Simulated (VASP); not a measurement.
# CuP2O4 (P2_1/c) in VASP: single point with LDA

Aim: the single point of CuP2O4 with LDA.

All numbers are computed with VASP 6.6.1; they aren't measurements. Logs are shortened: lines on timing, memory, paths and dates and some standing lists are left out, and cuts for length are marked.

## Step 1: Starting point

The structure is monoclinic, space group P2_1/c (No. 14). Conventional cell: a = 6.167 Å, b = 5.559 Å, c = 6.733 Å, α = 90.00°, β = 123.02°, γ = 90.00°. Around Cu (site symmetry -1) lie 6 O at 2.37 to 2.48 Å. O (site symmetry 1) is surrounded by 1 P at 1.32 Å. Around O (site symmetry 1) lie 1 P at 1.34 Å. P (site symmetry 1) is surrounded by 2 O at 1.32 to 1.34 Å.

The cell was built by a generator and needn't be a form met in nature.

## Step 2: Single point, LDA

INCAR reads:

```
PREC = Accurate ; ENCUT = 520
EDIFF = 1E-6 ; ISMEAR = -5
SIGMA = 0.1 ; LREAL = F
LASPH = T ; NELM = 100
ALGO = Fast ; ISIF = 2
LWAVE = F ; LCHARG = F
GGA = CA ; NBANDS = 58
```

KPOINTS reads:

```
regular mesh
0
Gamma
  4 4 4
```

POSCAR reads:

```
CuP2O4
1.0
    6.1666561200      0.0000000000      0.0000000000
    0.0000000000      5.5590930800      0.0000000000
   -2.4969982500      0.0000000000      5.6454438300
Cu O P
2 8 4
Direct
    0.0000000000      0.0000000000      0.0000000000
    0.5000000000      0.5000000000      0.5000000000
    0.8893000000      0.2305000000      0.2625000000
    0.6107000000      0.7305000000      0.2375000000
    0.1107000000      0.7695000000      0.7375000000
    0.3893000000      0.2695000000      0.7625000000
    0.8214000000      0.1954000000      0.6104000000
    0.6786000000      0.6954000000      0.8896000000
    0.1786000000      0.8046000000      0.3896000000
    0.3214000000      0.3046000000      0.1104000000
    0.9168000000      0.1218000000      0.4619000000
    0.5832000000      0.6218000000      0.0381000000
    0.0832000000      0.8782000000      0.5381000000
    0.4168000000      0.3782000000      0.9619000000
```

Potentials or basis: VASP PAW LDA potentials, release 64 (Cu, O, P).

On the command line:

```console
cat potpaw_LDA.64/Cu/POTCAR potpaw_LDA.64/O/POTCAR potpaw_LDA.64/P/POTCAR > POTCAR
mpirun -np 1 vasp_std > vasp.out
```

OUTCAR:

```text
PREC = Accurate
   ENCUT = 520
   EDIFF = 1E-6
   ISMEAR = -5
   LREAL = F
   LASPH = T
   NELM = 100
   ISIF = 2
   GGA = CA

 ion  position               nearest neighbor table
   1  0.000  0.000  0.000-   3 2.37   5 2.37
   2  0.500  0.500  0.500-   4 2.37   6 2.37
   3  0.889  0.230  0.263-  11 1.32   1 2.37
   4  0.611  0.730  0.237-  12 1.32   2 2.37
   5  0.111  0.770  0.737-  13 1.32   1 2.37
   6  0.389  0.270  0.763-  14 1.32   2 2.37
   7  0.821  0.195  0.610-  11 1.34
   8  0.679  0.695  0.890-  12 1.34
   9  0.179  0.805  0.390-  13 1.34
  10  0.321  0.305  0.110-  14 1.34
  11  0.917  0.122  0.462-   3 1.32   7 1.34  13 1.65
  12  0.583  0.622  0.038-   4 1.32   8 1.34  14 1.65
  13  0.083  0.878  0.538-   5 1.32   9 1.34  11 1.65
  14  0.417  0.378  0.962-   6 1.32  10 1.34  12 1.65

  LATTYP: Found a simple monoclinic cell.
 ALAT       =     6.1666561200
 B/A-ratio  =     0.9014760953
 C/A-ratio  =     1.0010301484
 COS(beta)  =    -0.4045026299

  Lattice vectors:

 A1 = (   6.1666561200,   0.0000000000,   0.0000000000)
 A2 = (   0.0000000000,   5.5590930800,   0.0000000000)
 A3 = (  -2.4969982500,   0.0000000000,   5.6454438300)

Analysis of symmetry for initial positions (statically):
=====================================================================
 Subroutine PRICEL returns:
 Original cell was already a primitive cell.

 Routine SETGRP: Setting up the symmetry group for a
 simple monoclinic supercell.

 Subroutine GETGRP returns: Found  4 space group operations
 (whereof  2 operations were pure point group operations)
 out of a pool of  4 trial point group operations.

The static configuration has the point symmetry S_2 .
 The point group associated with its full space group is C_2h.

Analysis of symmetry for dynamics (positions and initial velocities):
=====================================================================
 Subroutine PRICEL returns:
 Original cell was already a primitive cell.

 Routine SETGRP: Setting up the symmetry group for a
 simple monoclinic supercell.

 Subroutine GETGRP returns: Found  4 space group operations
 (whereof  2 operations were pure point group operations)
 out of a pool of  4 trial point group operations.

The dynamic configuration has the point symmetry S_2 .
 The point group associated with its full space group is C_2h.

 Subroutine INISYM returns: Found  4 space group operations
 (whereof  2 operations are pure point group operations),
 and found     1 'primitive' translations

----------------------------------------------------------------------------------------

                                     Primitive cell

  volume of cell :     193.5315

  direct lattice vectors                    reciprocal lattice vectors
     6.166656120  0.000000000  0.000000000     0.162162440  0.000000000  0.071724977
     0.000000000  5.559093080  0.000000000     0.000000000  0.179885457  0.000000000
    -2.496998250  0.000000000  5.645443830     0.000000000  0.000000000  0.177133992

  length of vectors
     6.166656120  5.559093080  6.173008691     0.177316466  0.179885457  0.177133992

  position of ions in fractional coordinates (direct lattice)
     0.000000000  0.000000000  0.000000000
     0.500000000  0.500000000  0.500000000
     0.889300000  0.230500000  0.262500000
     0.610700000  0.730500000  0.237500000
     0.110700000  0.769500000  0.737500000
     0.389300000  0.269500000  0.762500000
     0.821400000  0.195400000  0.610400000
     0.678600000  0.695400000  0.889600000
     0.178600000  0.804600000  0.389600000
     0.321400000  0.304600000  0.110400000
     0.916800000  0.121800000  0.461900000
     0.583200000  0.621800000  0.038100000
     0.083200000  0.878200000  0.538100000
     0.416800000  0.378200000  0.961900000

  ion indices of the primitive-cell ions
   primitive index   ion index
                 1           1
                 2           2
                 3           3
                 4           4
                 5           5
                 6           6
                 7           7
                 8           8
                 9           9
                10          10
                11          11
                12          12
                13          13
                14          14

----------------------------------------------------------------------------------------

 KPOINTS: regular mesh

Automatic generation of k-mesh.
 Grid dimensions read from file:
 generate k-points for:    4    4    4

 Generating k-lattice:

  Cartesian coordinates                     Fractional coordinates (reciprocal lattice)
     0.040540610  0.000000000  0.017931244     0.250000000  0.000000000  0.000000000
     0.000000000  0.044971364  0.000000000     0.000000000  0.250000000  0.000000000
     0.000000000  0.000000000  0.044283498     0.000000000  0.000000000  0.250000000

  Length of vectors
     0.044329116  0.044971364  0.044283498

  Shift w.r.t. Gamma in fractional coordinates (k-lattice)
     0.000000000  0.000000000  0.000000000

 TETIRR: Found    192 inequivalent tetrahedra from      384

 Subroutine IBZKPT returns following result:
 ===========================================

 Found     30 irreducible k-points:

 Following reciprocal coordinates:
            Coordinates               Weight
  0.000000  0.000000  0.000000      1.000000
  0.250000  0.000000 -0.000000      2.000000
  0.500000  0.000000 -0.000000      1.000000
  0.000000  0.250000  0.000000      2.000000
  0.250000  0.250000 -0.000000      4.000000
  0.500000  0.250000 -0.000000      2.000000
[... 16 lines left out ...]
  0.250000  0.000000  0.500000      2.000000
  0.500000  0.000000  0.500000      1.000000
 [... further k-points ...]
   k-points           NKPTS =     30   k-points in BZ     NKDIM =     30   number of bands    NBANDS=     58
   number of dos      NEDOS =    301   number of ions     NIONS =     14
   total plane-waves  NPLWV =  96768
   dimension x,y,z NGX =    48 NGY =   42 NGZ =   48
   dimension x,y,z NGXF=    96 NGYF=   84 NGZF=   96
   ions per type =               2   8   4
   NGX,Y,Z   is equivalent  to a cutoff of  12.94, 12.56, 12.93 a.u.
   NGXF,Y,Z  is equivalent  to a cutoff of  25.88, 25.12, 25.85 a.u.
 SYSTEM =  unknown system
   PREC   = accura    normal or accurate (medium, high low for compatibility)
   ISTART =      0    job   : 0-new  1-cont  2-samecut
   ICHARG =      2    charge: 1-file 2-atom 10-const
   ISPIN  =      1    spin polarized calculation?
   LNONCOLLINEAR =      F non collinear calculations
   LSORBIT =      F    spin-orbit coupling
   LASPH  =      T    aspherical Exc in radial PAW
   ENCUT  =  520.0 eV  38.22 Ry    6.18 a.u.  11.47 10.34 11.48*2*pi/ulx,y,z
   NELM   =    100;   NELMIN=  2; NELMDL= -5     # of ELM steps
   EDIFF  = 0.1E-05   stopping-criterion for ELM
   LREAL  =      F    real-space projection
   EDIFFG = 0.1E-04   stopping-criterion for IOM
   NSW    =      0    number of steps for IOM
   IBRION =     -1    ionic relax: 0-MD 1-quasi-New 2-CG
   NFREE  =      0    steps in history (QN), initial steepest desc. (CG)
   ISIF   =      2    stress and relaxation
   ISYM   =      2    0-nonsym 1-usesym 2-fastsym
   POTIM  = 0.5000    time-step for ionic-motion
   TEBEG  =    0.0;   TEEND  =   0.0 temperature during run
   PSTRESS=    0.0 pullay stress
   NELECT =      90.0000    total number of electrons
   NUPDOWN=      -1.0000    fix difference up-down
   EMIN   =  10.00;   EMAX   =-10.00  energy-range for DOS
   EFERMI =   0.00;   METHOD = LEGACY
   ISMEAR =    -5;   SIGMA  =   0.10  broadening in eV -4-tet -1-fermi 0-gaus
   EFERMI_NEDOS =   21; number of points for ismear=-14 and -15
   IALGO  =     68    algorithm
   IMIX   =      4    mixing-type and parameters
     AMIX     =   0.40;   BMIX     =  1.00
     AMIX_MAG =   1.60;   BMIX_MAG =  1.00
  volume/ion in A,a.u.               =      13.82        93.29
  Fermi-wavevector in a.u.,A,eV,Ry     =   1.268348  2.396830 21.887781  1.608707
  Thomas-Fermi vector in A             =   2.401448
   LORBIT       =      0    0 simple, 1 ext, 2 COOP (PROOUT), +10 PAW based schemes
   GGA     = CA    functional components
   LHFCALC =     F    Hartree Fock is set to
   AEXX    =    0.0000 exact exchange contribution
   IVDW    =     0    specifies the selected vdW correction
   LEPSILON=     F    determine dielectric tensor
   LRPA    =     F    only Hartree local field effects (RPA)
 non-spin polarized calculation
 RMM-DIIS sequential band-by-band and
 Fermi weights with tetrahedron method with Bloechl corrections
  energy-cutoff  :      520.00
  volume of cell :      193.53
 maximum number of plane-waves:      5243
 NGX is ok and might be reduce to    48
   NGX = 23   NGY = 21   NGZ = 23

 number of electron      90.0000036 magnetization

 Free energy of the ion-electron system (eV)
  ---------------------------------------------------
  ext. energy  EPLUGINS =         0.00000000
  ---------------------------------------------------
  free energy    TOTEN  =       -77.33626395 eV

  energy without entropy =      -77.33626395  energy(sigma->0) =      -77.33626395

 E-fermi :   3.4337     XC(G=0):  -9.7530

 val. band max:        3.4855375758   @ k =   0.0000   0.5000   0.0000
 cond. band min:       3.3875779960   @ k =   0.5000   0.5000   0.2500
 fundamental gap:     -0.0979595797
 Fermi energy:         3.4336731346

 k-point     1 :       0.0000    0.0000    0.0000
  band No.  band energies     occupation
      1     -20.7157      2.00000
      2     -20.3963      2.00000
      3     -19.7796      2.00000
      4     -19.7538      2.00000
      5     -18.3184      2.00000
      6     -18.2820      2.00000
[... 1429 lines left out ...]
     56       9.3457      0.00000
     57      10.0311      0.00000

 [... further k-points ...]

 [bands above 57 left out]

------------------------ aborting loop because EDIFF is reached ----------------------------------------

  FORCE on cell =-STRESS in cart. coord.  units (eV):
  Direction    XX          YY          ZZ          XY          YZ          ZX
  --------------------------------------------------------------------------------------
  -------------------------------------------------------------------------------------
  Total       52.8431616     63.2625660     82.3950869      0.0000000      0.0000000    -37.2988058
  in kB      437.4693272    523.7277888    682.1189758      0.0000000      0.0000000   -308.7832560
  external PRESSURE =     547.7720306 kB  Pullay stress =       0.0000000 kB

 VOLUME and BASIS-vectors are now :
 -----------------------------------------------------------------------------
  energy-cutoff  :      520.00
  volume of cell :      193.53
      direct lattice vectors                 reciprocal lattice vectors
     6.166656120  0.000000000  0.000000000     0.162162440  0.000000000  0.071724977
     0.000000000  5.559093080  0.000000000     0.000000000  0.179885457  0.000000000
    -2.496998250  0.000000000  5.645443830     0.000000000  0.000000000  0.177133992

 POSITION                                       TOTAL-FORCE (eV/Angst)
 -----------------------------------------------------------------------------------
      0.00000      0.00000      0.00000         0.000000      0.000000     -0.000000
      1.83483      2.77955      2.82272         0.000000      0.000000     -0.000000
      4.82855      1.28137      1.48193         3.911161      6.694433    -13.281113
      3.17294      4.06092      1.34079        -3.911161      6.694433     13.281113
     -1.15889      4.27772      4.16351        -3.911161     -6.694433     13.281113
      0.49672      1.49818      4.30465         3.911161     -6.694433    -13.281113
      3.54112      1.08625      3.44598        -9.546224      4.286259      8.151958
      1.96336      3.86579      5.02219         9.546224      4.286259     -8.151958
      0.12853      4.47285      2.19946         9.546224     -4.286259     -8.151958
      1.70629      1.69330      0.62326        -9.546224     -4.286259      8.151958
      4.50023      0.67710      2.60763        -5.132911      6.376221     -0.354909
      3.50126      3.45664      0.21509         5.132911      6.376221      0.354909
     -0.83057      4.88200      3.03781         5.132911     -6.376221      0.354909
      0.16840      2.10245      5.43035        -5.132911     -6.376221     -0.354909
 -----------------------------------------------------------------------------------
    total drift:                               -0.000000     -0.000000     -0.000000

  FREE ENERGIE OF THE ION-ELECTRON SYSTEM (eV)
  ---------------------------------------------------
  free  energy   TOTEN  =       -77.3362639491 eV

  energy  without entropy=      -77.3362639491  energy(sigma->0) =      -77.33626395
```

Run time: 4.7 min. Hardware: 1 thread of Intel Xeon Platinum 8488C (Sapphire Rapids), shared host; peak memory 0.4 GiB.

What came out:

```
Free energy            : -77.3363 eV
Pressure               : 54.8 GPa
Largest force          : 15.379 eV/Å
Band gap on the k mesh : none (metal or under the smearing width)
```

Forces in eV/Å, atoms in the order of the input:
```
Cu    0.000   0.000   0.000
Cu    0.000   0.000   0.000
O     3.911   6.694 -13.281
O    -3.911   6.694  13.281
O    -3.911  -6.694  13.281
O     3.911  -6.694 -13.281
O    -9.546   4.286   8.152
O     9.546   4.286  -8.152
O     9.546  -4.286  -8.152
O    -9.546  -4.286   8.152
P    -5.133   6.376  -0.355
P     5.133   6.376   0.355
P     5.133  -6.376   0.355
P    -5.133  -6.376  -0.355
```

Caveat: the pressure on the cell as given is tens of GPa; the run has no spin polarisation; semilocal functionals often make such compounds metallic where correlation or magnetic order opens a gap, which also shifts bond lengths; forces of over 1 eV/Å show positions far from the minimum, so gaps and moduli don't describe the material at rest; tetrahedron occupations give inexact forces and stress in metals. With open d or f shells a metallic result of LDA can be an artefact of self-interaction; +U or a hybrid may open a gap.
